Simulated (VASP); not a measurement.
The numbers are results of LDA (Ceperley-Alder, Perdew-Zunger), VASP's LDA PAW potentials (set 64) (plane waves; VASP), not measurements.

VASP ran on this input.

KPOINTS:
```
Automatic mesh
0
Gamma
6 6 9
0 0 0
```

### INCAR
```
SYSTEM  =  IrO2
PREC  =  Accurate; ENCUT  =  520; LREAL  =  .FALSE.
LASPH  =  .TRUE.
EDIFF  =  1E-6; NELM  =  100; ALGO  =  Normal
LMAXMIX  =  6
ISMEAR  =  1; SIGMA  =  0.1
IBRION  =  2; NSW  =  60; ISIF  =  3
EDIFFG  =  -0.02
LWAVE  =  .FALSE.; LCHARG  =  .FALSE.
```

**POSCAR**
```
IrO2
1
    4.4524610188    -0.0000000000     0.0000000000
   -0.0000000000     4.4524610188     0.0000000000
    0.0000000000     0.0000000000     3.1477611522
Ir O
2 4
Direct
  0.0000000000   0.0000000000   1.0000000000
  0.5000000000   0.5000000000   0.5000000000
  0.3089411370   0.3089411370   0.0000000000
  0.8089411370   0.1910588630   0.5000000000
  0.1910588630   0.8089411370   0.5000000000
  0.6910588630   0.6910588630   0.0000000000
```

POTCAR, in this order: Ir O (LDA.64 set). Program: vasp_std.

Output of the run:

OSZICAR:
```
       N       E                     dE             d eps       ncg     rms          rms(c)
DAV:   1     0.491998408178E+03    0.49200E+03   -0.21524E+04  2500   0.168E+03
DAV:   2     0.732282033564E+01   -0.48468E+03   -0.47552E+03  2537   0.491E+02
DAV:   3    -0.540931481428E+02   -0.61416E+02   -0.60044E+02  3750   0.169E+02
DAV:   4    -0.564991093486E+02   -0.24060E+01   -0.23800E+01  3056   0.328E+01
DAV:   5    -0.565709115547E+02   -0.71802E-01   -0.71592E-01  3399   0.582E+00    0.541E+01
DAV:   6    -0.496587867227E+02    0.69121E+01   -0.48151E+01  3758   0.634E+01    0.235E+01
DAV:   7    -0.489890387064E+02    0.66975E+00   -0.59555E+00  3762   0.295E+01    0.157E+01
DAV:   8    -0.488209483640E+02    0.16809E+00   -0.55065E-01  4042   0.865E+00    0.784E-01
DAV:   9    -0.488176295658E+02    0.33188E-02   -0.31392E-02  2979   0.128E+00    0.400E-01
DAV:  10    -0.488162255722E+02    0.14040E-02   -0.58396E-03  3541   0.927E-01    0.129E-01
DAV:  11    -0.488161364236E+02    0.89149E-04   -0.90784E-04  3693   0.256E-01    0.396E-02
DAV:  12    -0.488161205284E+02    0.15895E-04   -0.77712E-05  3949   0.107E-01    0.962E-03
DAV:  13    -0.488161206873E+02   -0.15888E-06   -0.55579E-06  2851   0.186E-02
   1 F= -.48816121E+02 E0= -.48816393E+02  d E =-.488161E+02
```

File OUTCAR:
```
------------------------ aborting loop because EDIFF is reached ----------------------------------------
  FORCE on cell =-STRESS in cart. coord.  units (eV):
  Direction    XX          YY          ZZ          XY          YZ          ZX
  --------------------------------------------------------------------------------------
  Total       -0.0692676     -0.0692676      0.0015945      0.0000000      0.0000000      0.0000000
  in kB       -1.7784377     -1.7784377      0.0409374      0.0000000      0.0000000      0.0000000
  external PRESSURE =      -1.1719794 kB  Pullay stress =       0.0000000 kB
  volume of cell :       62.40
      direct lattice vectors                 reciprocal lattice vectors
     4.452461019  0.000000000  0.000000000     0.224594892  0.000000000  0.000000000
     0.000000000  4.452461019  0.000000000     0.000000000  0.224594892  0.000000000
     0.000000000  0.000000000  3.147761152     0.000000000  0.000000000  0.317686111
  FREE ENERGIE OF THE ION-ELECTRON SYSTEM (eV)
  ---------------------------------------------------
  free  energy   TOTEN  =       -48.8161206873 eV

  energy  without entropy=      -48.8169364137  energy(sigma->0) =      -48.81639260

 reached required accuracy - stopping structural energy minimisation
```
(Selected blocks of OUTCAR.)

**OUTCAR**
```
 val. band max:        6.3557091156   @ k =   0.5000   0.3333   0.1111

 cond. band min:       6.3696111469   @ k =   0.3333   0.1667   0.4444


 Fermi energy:         6.3581944390

 k-point     1 :       0.0000    0.0000    0.0000
  band No.  band energies     occupation
      1     -14.9058      2.00000
      2     -13.6117      2.00000
      3     -12.3832      2.00000
      4     -12.3832      2.00000
      5      -3.8319      2.00000
      6      -3.6270      2.00000
      7      -1.9687      2.00000
      8      -1.9687      2.00000
      9      -1.8865      2.00000
     10       0.9663      2.00000
     11       1.2872      2.00000
     12       1.2872      2.00000
     13       2.6234      2.00000
     14       3.3394      2.00000
     15       3.3394      2.00000
     16       3.6742      2.00000
     17       3.8242      2.00000
     18       3.8242      2.00000
     19       3.9301      2.00000
     20       3.9841      2.00000
     21       4.1175      2.00000
     22       7.2143     -0.00000
     23       7.6917     -0.00000
     24      10.6218      0.00000
     25      10.6831      0.00000

 k-point     2 :       0.1667    0.0000    0.0000
  band No.  band energies     occupation
      1     -14.7889      2.00000
      2     -13.5966      2.00000
      3     -12.5444      2.00000
      4     -12.4603      2.00000
      5      -3.5354      2.00000
      6      -3.3992      2.00000
      7      -1.9456      2.00000
      8      -1.9326      2.00000
      9      -1.6849      2.00000
     10       0.8236      2.00000
     11       0.8636      2.00000
     12       0.9320      2.00000
     13       2.1206      2.00000
     14       2.5240      2.00000
     15       3.0051      2.00000
     16       3.8472      2.00000
     17       4.0045      2.00000
     18       4.0889      2.00000
     19       4.3105      2.00000
     20       4.4577      2.00000
     21       4.4587      2.00000
     22       7.4325     -0.00000
     23       7.7135     -0.00000
...
```

Unless said otherwise, spin-orbit coupling is left out, though it shifts the bands of the heavy elements here.

The compound is IrO2 in the rutile structure. It was relaxed first. The start is the result of an earlier pass.
